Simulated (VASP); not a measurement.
# PdPt (R-3m) in VASP: notebook

PdPt is run at these levels: PBEsol; tasks: relaxation of cell and atoms.

All numbers are computed with VASP 6.6.1; they aren't measurements. Logs are shortened: lines on timing, memory, paths and dates and some standing lists are left out, and cuts for length are marked.

## Step 1: The cell of the first run

The structure is trigonal, space group R-3m (No. 166). The conventional cell has a = 2.744 Å, b = 2.744 Å, c = 13.565 Å, α = 90.00°, β = 90.00°, γ = 120.00°. Pd (site symmetry -3m) has 6 Pd at 2.74 Å and 6 Pt at 2.76 Å within 3.6 Å. Within 3.6 Å of Pt (site symmetry -3m) lie 6 Pt at 2.74 Å and 6 Pd at 2.76 Å.

## Step 2: Relaxation of cell and atoms, PBEsol

Contents of INCAR:

```
ALGO = Normal ; EDIFF = 1E-6
EDIFFG = -0.001 ; ENCUT = 600
GGA = PS ; IBRION = 2
ISIF = 3 ; ISMEAR = 1
LASPH = True ; LCHARG = False
LREAL = False ; LWAVE = False
NELM = 80 ; NSW = 80
PREC = Accurate ; SIGMA = 0.2
```

Contents of KPOINTS:

```
k-points
0
Gamma
  12 12 12
```

Contents of POSCAR:

```
PdPt
1.0
    3.9042826160      1.9638031818      1.9638031818
    1.9638031818      3.9042826160      1.9638031818
    1.9638031818      1.9638031818      3.9042826160
Pd Pt
1 1
Direct
    0.0000000000      0.0000000000      0.0000000000
    0.5000000000      0.5000000000      0.5000000000
```

Potentials or basis: VASP PAW PBE potentials, release 64 (Pd, Pt).

Command:

```console
> cat potpaw_PBE.64/Pd/POTCAR potpaw_PBE.64/Pt/POTCAR > POTCAR
> mpirun -np 1 vasp_std > vasp.out
```

OUTCAR:

```text
EDIFF = 1E-6
   EDIFFG = -0.001
   ENCUT = 600
   GGA = PS
   IBRION = 2
   ISIF = 3
   ISMEAR = 1
   LASPH = True
   LREAL = False
   NELM = 80
   NSW = 80
   PREC = Accurate

 ion  position               nearest neighbor table
   1  0.000  0.000  0.000-   2 2.76   2 2.76   2 2.76   2 2.76   2 2.76   2 2.76
   2  0.500  0.500  0.500-   1 2.76   1 2.76   1 2.76   1 2.76   1 2.76   1 2.76

  LATTYP: Found a trigonal (rhomboedric) cell.
 ALAT       =     4.7912909137
 COS(alpha) =     0.8359738818

  Lattice vectors:

 A1 = (   3.9042826160,   1.9638031818,   1.9638031818)
 A2 = (   1.9638031818,   3.9042826160,   1.9638031818)
 A3 = (   1.9638031818,   1.9638031818,   3.9042826160)

Analysis of symmetry for initial positions (statically):
=====================================================================
 Subroutine PRICEL returns:
 Original cell was already a primitive cell.

 Routine SETGRP: Setting up the symmetry group for a
 trigonal (rhombohedral) supercell.

 Subroutine GETGRP returns: Found 12 space group operations
 (whereof 12 operations were pure point group operations)
 out of a pool of 12 trial point group operations.

The static configuration has the point symmetry D_3d.

Analysis of symmetry for dynamics (positions and initial velocities):
=====================================================================
 Subroutine PRICEL returns:
 Original cell was already a primitive cell.

 Routine SETGRP: Setting up the symmetry group for a
 trigonal (rhombohedral) supercell.

 Subroutine GETGRP returns: Found 12 space group operations
 (whereof 12 operations were pure point group operations)
 out of a pool of 12 trial point group operations.

The dynamic configuration has the point symmetry D_3d.

 Subroutine INISYM returns: Found 12 space group operations
 (whereof 12 operations are pure point group operations),
 and found     1 'primitive' translations

----------------------------------------------------------------------------------------

                                     Primitive cell

  volume of cell :      29.4907

  direct lattice vectors                    reciprocal lattice vectors
     3.904282616  1.963803182  1.963803182     0.386118747 -0.129217815 -0.129217815
     1.963803182  3.904282616  1.963803182    -0.129217815  0.386118747 -0.129217815
     1.963803182  1.963803182  3.904282616    -0.129217815 -0.129217815  0.386118747

  length of vectors
     4.791290914  4.791290914  4.791290914     0.427179323  0.427179323  0.427179323

  position of ions in fractional coordinates (direct lattice)
     0.000000000  0.000000000  0.000000000
     0.500000000  0.500000000  0.500000000

  ion indices of the primitive-cell ions
   primitive index   ion index
                 1           1
                 2           2

----------------------------------------------------------------------------------------

 KPOINTS: k-points

Automatic generation of k-mesh.
 Grid dimensions read from file:
 generate k-points for:   12   12   12

 Generating k-lattice:

  Cartesian coordinates                     Fractional coordinates (reciprocal lattice)
     0.032176562 -0.010768151 -0.010768151     0.083333333  0.000000000  0.000000000
    -0.010768151  0.032176562 -0.010768151     0.000000000  0.083333333  0.000000000
    -0.010768151 -0.010768151  0.032176562     0.000000000  0.000000000  0.083333333

  Length of vectors
     0.035598277  0.035598277  0.035598277

  Shift w.r.t. Gamma in fractional coordinates (k-lattice)
     0.000000000  0.000000000  0.000000000

 Subroutine IBZKPT returns following result:
 ===========================================

 Found    189 irreducible k-points:

 Following reciprocal coordinates:
            Coordinates               Weight
  0.000000  0.000000  0.000000      1.000000
  0.083333  0.000000  0.000000      6.000000
  0.166667  0.000000  0.000000      6.000000
  0.250000  0.000000  0.000000      6.000000
  0.333333  0.000000  0.000000      6.000000
  0.416667  0.000000  0.000000      6.000000
[... 16 lines left out ...]
  0.500000  0.166667  0.000000     12.000000
 -0.416667  0.166667  0.000000     12.000000
 [... further k-points ...]
   k-points           NKPTS =    189   k-points in BZ     NKDIM =    189   number of bands    NBANDS=     14
   number of dos      NEDOS =    301   number of ions     NIONS =      2
   total plane-waves  NPLWV =  64000
   dimension x,y,z NGX =    40 NGY =   40 NGZ =   40
   dimension x,y,z NGXF=    80 NGYF=   80 NGZF=   80
   ions per type =               1   1
   NGX,Y,Z   is equivalent  to a cutoff of  13.88, 13.88, 13.88 a.u.
   NGXF,Y,Z  is equivalent  to a cutoff of  27.76, 27.76, 27.76 a.u.
 SYSTEM =  unknown system
   PREC   = accura    normal or accurate (medium, high low for compatibility)
   ISTART =      0    job   : 0-new  1-cont  2-samecut
   ICHARG =      2    charge: 1-file 2-atom 10-const
   ISPIN  =      1    spin polarized calculation?
   LNONCOLLINEAR =      F non collinear calculations
   LSORBIT =      F    spin-orbit coupling
   LASPH  =      T    aspherical Exc in radial PAW
   ENCUT  =  600.0 eV  44.10 Ry    6.64 a.u.   9.57  9.57  9.57*2*pi/ulx,y,z
   NELM   =     80;   NELMIN=  2; NELMDL= -5     # of ELM steps
   EDIFF  = 0.1E-05   stopping-criterion for ELM
   LREAL  =      F    real-space projection
   EDIFFG = -.1E-02   stopping-criterion for IOM
   NSW    =     80    number of steps for IOM
   IBRION =      2    ionic relax: 0-MD 1-quasi-New 2-CG
   NFREE  =      1    steps in history (QN), initial steepest desc. (CG)
   ISIF   =      3    stress and relaxation
   ISYM   =      2    0-nonsym 1-usesym 2-fastsym
   POTIM  = 0.5000    time-step for ionic-motion
   TEBEG  =    0.0;   TEEND  =   0.0 temperature during run
   PSTRESS=    0.0 pullay stress
   NELECT =      20.0000    total number of electrons
   NUPDOWN=      -1.0000    fix difference up-down
   EMIN   =  10.00;   EMAX   =-10.00  energy-range for DOS
   EFERMI =   0.00;   METHOD = LEGACY
   ISMEAR =     1;   SIGMA  =   0.20  broadening in eV -4-tet -1-fermi 0-gaus
   EFERMI_NEDOS =   21; number of points for ismear=-14 and -15
   IALGO  =     38    algorithm
   IMIX   =      4    mixing-type and parameters
     AMIX     =   0.40;   BMIX     =  1.00
     AMIX_MAG =   1.60;   BMIX_MAG =  1.00
  volume/ion in A,a.u.               =      14.75        99.51
  Fermi-wavevector in a.u.,A,eV,Ry     =   1.438324  2.718038 28.147392  2.068775
  Thomas-Fermi vector in A             =   2.557303
   LORBIT       =      0    0 simple, 1 ext, 2 COOP (PROOUT), +10 PAW based schemes
   GGA     = PS    functional components
   LHFCALC =     F    Hartree Fock is set to
   AEXX    =    0.0000 exact exchange contribution
   IVDW    =     0    specifies the selected vdW correction
   LEPSILON=     F    determine dielectric tensor
   LRPA    =     F    only Hartree local field effects (RPA)
 conjugate gradient relaxation of ions
 non-spin polarized calculation
 Methfessel and Paxton  Order N= 1 SIGMA  =   0.20
  energy-cutoff  :      600.00
  volume of cell :       29.49
 maximum number of plane-waves:      1014
 NGX is ok and might be reduce to    40
   NGX = 19   NGY = 19   NGZ = 19

--------------------------------------- Ionic step        1  -------------------------------------------

 number of electron      20.0000000 magnetization

 Free energy of the ion-electron system (eV)
  ---------------------------------------------------
  ext. energy  EPLUGINS =         0.00000000
  ---------------------------------------------------
  free energy    TOTEN  =       -13.01636702 eV

  energy without entropy =      -13.01070398  energy(sigma->0) =      -13.01447934

------------------------ aborting loop because EDIFF is reached ----------------------------------------

  FORCE on cell =-STRESS in cart. coord.  units (eV):
  Direction    XX          YY          ZZ          XY          YZ          ZX
  --------------------------------------------------------------------------------------
  -------------------------------------------------------------------------------------
  Total       -0.0757911     -0.0757911     -0.0757911     -0.0108940     -0.0108940     -0.0108940
  in kB       -4.1176008     -4.1176008     -4.1176008     -0.5918544     -0.5918544     -0.5918544
  external PRESSURE =      -4.1176008 kB  Pullay stress =       0.0000000 kB
[... 89 lines left out ...]
  FREE ENERGIE OF THE ION-ELECTRON SYSTEM (eV)
  ---------------------------------------------------
  free  energy   TOTEN  =       -13.0164350479 eV

  energy  without entropy=      -13.0107880412  energy(sigma->0) =      -13.01455271

[... ionic steps 4 to 7 ...]

--------------------------------------- Ionic step        8  -------------------------------------------

 number of electron      20.0000000 magnetization

------------------------ aborting loop because EDIFF is reached ----------------------------------------

  FORCE on cell =-STRESS in cart. coord.  units (eV):
  Direction    XX          YY          ZZ          XY          YZ          ZX
  --------------------------------------------------------------------------------------
  -------------------------------------------------------------------------------------
  Total        0.0064377      0.0064377      0.0064377     -0.0006199     -0.0006199     -0.0006199
  in kB        0.3503789      0.3503789      0.3503789     -0.0337412     -0.0337412     -0.0337412
  external PRESSURE =       0.3503789 kB  Pullay stress =       0.0000000 kB
[... 57 lines left out ...]
  energy  without entropy=      -13.0107365458  energy(sigma->0) =      -13.01453890

--------------------------------------- Ionic step       10  -------------------------------------------

 number of electron      20.0000000 magnetization

 Free energy of the ion-electron system (eV)
  ---------------------------------------------------
  ext. energy  EPLUGINS =         0.00000000
  ---------------------------------------------------
  free energy    TOTEN  =       -13.01644253 eV

  energy without entropy =      -13.01075376  energy(sigma->0) =      -13.01454627

 E-fermi :  10.5840     XC(G=0): -13.5892

 val. band max:       10.5835903008   @ k =  -0.2500   0.5000   0.2500
 cond. band min:      10.5850931398   @ k =   0.4167   0.4167   0.1667
 fundamental gap:      0.0015028390
 Fermi energy:        10.5839836749

 k-point     1 :       0.0000    0.0000    0.0000
  band No.  band energies     occupation
      1       1.3822      2.00000
      2       4.2904      2.00000
      3       6.9043      2.00000
      4       6.9043      2.00000
      5       7.2100      2.00000
      6       7.4618      2.00000
      7       7.4618      2.00000
      8       9.1565      2.00000
      9       9.1565      2.00000
     10      10.5999      0.86567
     11      10.5999      0.86567
     12      10.6686      0.35008
     13      17.2157      0.00000
     14      25.5973      0.00000
[... 375 lines left out ...]
 k-point    24 :      -0.4167    0.1667    0.0000
  band No.  band energies     occupation
      1       5.0365      2.00000
      2       5.5997      2.00000
      3       6.1072      2.00000
      4       6.2798      2.00000
      5       6.9775      2.00000
      6       7.0930      2.00000
      7       8.6207      2.00000
      8       9.2852      2.00000
      9      10.1583      2.01034
     10      10.3837      2.05057
     11      14.5544     -0.00000
     12      14.9278      0.00000
     13      18.9610      0.00000
     14      20.5435      0.00000

 [... further k-points ...]
[... 5 lines left out ...]
  --------------------------------------------------------------------------------------
  -------------------------------------------------------------------------------------
  Total       -0.0002627     -0.0002627     -0.0002627      0.0003534      0.0003534      0.0003534
  in kB       -0.0142946     -0.0142946     -0.0142946      0.0192299      0.0192299      0.0192299
  external PRESSURE =      -0.0142946 kB  Pullay stress =       0.0000000 kB
[... 17 lines left out ...]
  FREE ENERGIE OF THE ION-ELECTRON SYSTEM (eV)
  ---------------------------------------------------
  free  energy   TOTEN  =       -13.0164425282 eV

  energy  without entropy=      -13.0107537601  energy(sigma->0) =      -13.01454627

 reached required accuracy - stopping structural energy minimisation
```

Wall time 6.1 min (1 thread of Intel Xeon 6975P-C (Granite Rapids), shared host); peak memory 0.35 GiB.

What came out:

* Free energy: -13.0164 eV
* Relaxed volume: 14.72 Å³/atom
* Relaxed cell: a = 4.786 Å, b = 4.786 Å, c = 4.786 Å, α = 33.32°, β = 33.32°, γ = 33.32°
* Space group after relaxing (to 0.1 Å): R-3m (No. 166)
* Energy gained by relaxing: 0.0 meV/atom
* Ionic steps: 10
* Pressure after relaxing: 0.0 GPa
* Band gap on the k mesh: zero (bands 10 and 11 overlap by 1.63 eV)

Final structure:
```xyz
2
Lattice="3.9007 1.9606 1.9606 1.9606 3.9007 1.9606 1.9606 1.9606 3.9007" Properties=species:S:1:pos:R:3 pbc="T T T"
Pd    0.0000    0.0000    0.0000
Pt    3.9109    3.9109    3.9109
```

Caveat: the PAW data sets were made with another functional, which shifts forces and pressure a little; spin-orbit coupling is left out, which moves the levels of the heavy elements.

## Step 3: Relaxation of cell and atoms, PBEsol

This run uses another cell than the first one, of 14.89 Å³/atom.

Contents of INCAR:

```
SYSTEM = PdPt
PREC = Accurate ; ENCUT = 600
EDIFF = 1E-6 ; ISMEAR = 0
SIGMA = 0.1 ; LREAL = .False.
LASPH = .True. ; NELM = 80
ALGO = Fast ; ISIF = 3
LWAVE = .False. ; LCHARG = .False.
GGA = PS ; IBRION = 2
NSW = 100 ; EDIFFG = -0.005
```

Contents of KPOINTS:

```
Automatic mesh
0
Gamma
  12 12 12
  0 0 0
```

Contents of POSCAR:

```
PdPt
1.0
    3.9050600000      1.9525300000      1.9525300000
    1.9525300000      3.9050600000      1.9525300000
    1.9525300000      1.9525300000      3.9050600000
Pd Pt
1 1
Direct
    0.0000000000      0.0000000000      0.0000000000
    0.5000000000      0.5000000000      0.5000000000
```

Potentials or basis: VASP PAW PBE potentials, release 64 (Pd, Pt).

Command:

```console
> cat potpaw_PBE.64/Pd/POTCAR potpaw_PBE.64/Pt/POTCAR > POTCAR
> mpirun -np 1 vasp_std > vasp.out
```

Wall time 5.2 min (1 thread of Intel Xeon 6975P-C (Granite Rapids), shared host); peak memory 0.35 GiB.

It converged, with:

| Property | Result |
| --- | --- |
| Free energy | -13.0245 eV |
| Relaxed volume | 14.73 Å³/atom |
| Relaxed cell | a = 4.789 Å, b = 4.789 Å, c = 4.789 Å, α = 33.29°, β = 33.29°, γ = 33.29° |
| Space group after relaxing (to 0.1 Å) | R-3m (No. 166) |
| Energy gained by relaxing | 1.8 meV/atom |
| Ionic steps | 5 |
| Pressure after relaxing | 0.0 GPa |
| Band gap on the k mesh | zero (bands 10 and 11 overlap by 1.63 eV) |

The path:
```tsv
step	energy change (eV)	largest force (eV/Å)	pressure (GPa)	volume (Å³)
1	0.0000	0.0000	-2.66	29.78
2	0.0111	0.0000	6.60	28.72
3	-0.0032	0.0000	0.17	29.43
4	-0.0036	0.0000	0.04	29.45
5	-0.0036	0.0000	-0.01	29.45
```

Final structure:
```
Pd Pt
1.0
     3.90232    1.96256    1.96256
     1.96256    3.90232    1.96256
     1.96256    1.96256    3.90232
Pd Pt
1 1
Direct
  0.00000 0.00000 0.00000
  0.50000 0.50000 0.50000
```

Levels at points of the mesh, in eV from the Fermi level:
| k point | band 6 | band 7 | band 8 | band 9 | band 10 | band 11 | band 12 | band 13 | band 14 |
| --- | --- | --- | --- | --- | --- | --- | --- | --- | --- |
| (0.00, 0.00, 0.00) | -3.12 | -3.12 | -1.43 | -1.43 | 0.01 | 0.01 | 0.08 | 6.61 | 15.02 |
| (0.50, 0.00, 0.00) | -2.84 | -1.93 | -1.86 | -0.02 | 0.36 | 2.98 | 3.68 | 8.29 | 8.45 |
| (0.50, 0.50, 0.00) | -0.09 | -0.05 | 0.07 | 0.13 | 0.43 | 0.48 | 2.51 | 6.41 | 10.36 |
| (0.50, 0.50, 0.50) | -3.40 | -2.72 | -2.72 | -1.29 | -1.29 | -1.17 | -1.17 | 13.39 | 14.29 |

Caveat: the PAW data sets were made with another functional, which shifts forces and pressure a little; spin-orbit coupling is left out, which moves the levels of the heavy elements.
